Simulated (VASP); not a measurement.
Method: optB86b-vdW, VASP's PBE PAW potentials (set 64) (plane waves; VASP).

A VASP calculation is set up with these files.

KPOINTS:
```
k-points along high-symmetry lines
10
Line-mode
Reciprocal
  0.000000   0.000000   0.000000 ! GAMMA
  0.000000   0.500000   0.000000 ! M

  0.000000   0.500000   0.000000 ! M
 -0.333333   0.666667   0.000000 ! K

 -0.333333   0.666667   0.000000 ! K
  0.000000   0.000000   0.000000 ! GAMMA

  0.000000   0.000000   0.000000 ! GAMMA
  0.000000   0.000000   0.500000 ! A

  0.000000   0.000000   0.500000 ! A
  0.000000   0.500000   0.500000 ! L

  0.000000   0.500000   0.500000 ! L
 -0.333333   0.666667   0.500000 ! H

 -0.333333   0.666667   0.500000 ! H
  0.000000   0.000000   0.500000 ! A

  0.000000   0.500000   0.500000 ! L
  0.000000   0.500000   0.000000 ! M

 -0.333333   0.666667   0.500000 ! H
 -0.333333   0.666667   0.000000 ! K
```

POSCAR:
```
Re
1
    1.3825197899    -2.3945944036     0.0000000000
    1.3825197899     2.3945944036    -0.0000000000
    0.0000000000    -0.0000000000     4.4726151851
Re
2
Direct
  0.3333330000   0.6666670000   0.2500000000
  0.6666670000   0.3333330000   0.7500000000
```

INCAR:
```
AGGAC  =  0.0
ALGO  =  Normal
EDIFF  =  1E-7
ENCUT  =  520
GGA  =  MK
ICHARG  =  11
ISMEAR  =  0
LASPH  =  .TRUE.
LCHARG  =  .FALSE.
LMAXMIX  =  6
LORBIT  =  11
LREAL  =  .FALSE.
LUSE_VDW  =  .TRUE.
LWAVE  =  .FALSE.
NELM  =  100
PARAM1  =  0.1234
PARAM2  =  1.0
PREC  =  Accurate
SIGMA  =  0.05
SYSTEM  =  Re
```

POTCAR, in this order: Re (PBE.64 set). Program: vasp_std. Read from the step before: CHGCAR.

Output of the run:

**OSZICAR**
```
       N       E                     dE             d eps       ncg     rms          rms(c)
DAV:   1     0.340485883241E+02    0.34049E+02   -0.70102E+03  3551   0.156E+03
DAV:   2    -0.135662032555E+02   -0.47615E+02   -0.40803E+02  3181   0.308E+02
DAV:   3    -0.199082653898E+02   -0.63421E+01   -0.48870E+01  3351   0.243E+02
DAV:   4    -0.203466561324E+02   -0.43839E+00   -0.38211E+00  3601   0.277E+01
DAV:   5    -0.203712612876E+02   -0.24605E-01   -0.22151E-01  3489   0.405E+00
DAV:   6    -0.203724890354E+02   -0.12277E-02   -0.12019E-02  3372   0.767E-01
DAV:   7    -0.203726027027E+02   -0.11367E-03   -0.11217E-03  3477   0.163E-01
DAV:   8    -0.203726083300E+02   -0.56273E-05   -0.57845E-05  3297   0.306E-02
DAV:   9    -0.203726088909E+02   -0.56094E-06   -0.55847E-06  3069   0.975E-03
DAV:  10    -0.203726089905E+02   -0.99545E-07   -0.10013E-06  2694   0.420E-03
DAV:  11    -0.203726090145E+02   -0.24011E-07   -0.23640E-07  2331   0.209E-03
   1 F= -.20372609E+02 E0= -.20370518E+02  d E =-.418154E-02
```

File OUTCAR:
```
 val. band max:        7.7345368461   @ k =  -0.2963   0.5926   0.5000

 cond. band min:       7.7793327592   @ k =  -0.1481   0.2963   0.0000



 k-point     1 :       0.0000    0.0000    0.0000
  band No.  band energies     occupation
      1      -2.0713      2.00000
      2       1.1589      2.00000
      3       6.1320      2.00000
      4       6.1574      2.00000
      5       6.1574      2.00000
      6       6.9764      2.00000
      7       6.9764      2.00000
      8       7.9116      0.00002
      9       7.9116      0.00002
     10       8.3771      0.00000
     11      11.0425      0.00000

 k-point     2 :       0.0000    0.0556    0.0000
  band No.  band energies     occupation
      1      -1.9451      2.00000
      2       1.2783      2.00000
      3       5.7873      2.00000
      4       6.2725      2.00000
      5       6.4608      2.00000
      6       6.8857      2.00000
      7       7.0853      2.00000
      8       7.6651      1.99373
      9       7.8138      0.14075
     10       8.0399      0.00000
     11      11.1091      0.00000

 k-point     3 :       0.0000    0.1111    0.0000
  band No.  band energies     occupation
      1      -1.5772      2.00000
      2       1.6141      2.00000
      3       5.3698      2.00000
      4       6.5848      2.00000
      5       6.6139      2.00000
      6       6.7630      2.00000
      7       6.8649      2.00000
      8       7.4071      2.00000
      9       7.5566      2.00000
     10       7.7840      0.52822
     11      11.2726      0.00000

 k-point     4 :       0.0000    0.1667    0.0000
  band No.  band energies     occupation
      1      -1.0014      2.00000
      2       2.0821      2.00000
      3       4.9619      2.00000
      4       5.7606      2.00000
      5       6.2725      2.00000
      6       7.1690      2.00000
      7       7.2132      2.00000
      8       7.3108      2.00000
      9       7.5210      2.00000
     10       7.9269      0.00000
...
```

The density is held fixed in this step, so its total energy and stress have no physical meaning. Unless said otherwise, spin-orbit coupling is left out, though it shifts the bands of the heavy elements here.

The crystal is Re in the hcp structure, a metal. It was relaxed first. The band maximum and minimum in the log are only the levels nearest the Fermi level on this path, not the edges of a gap. The occupations also come from the k-points of the path alone, so the Fermi level should be taken from the self-consistent run on a full mesh.
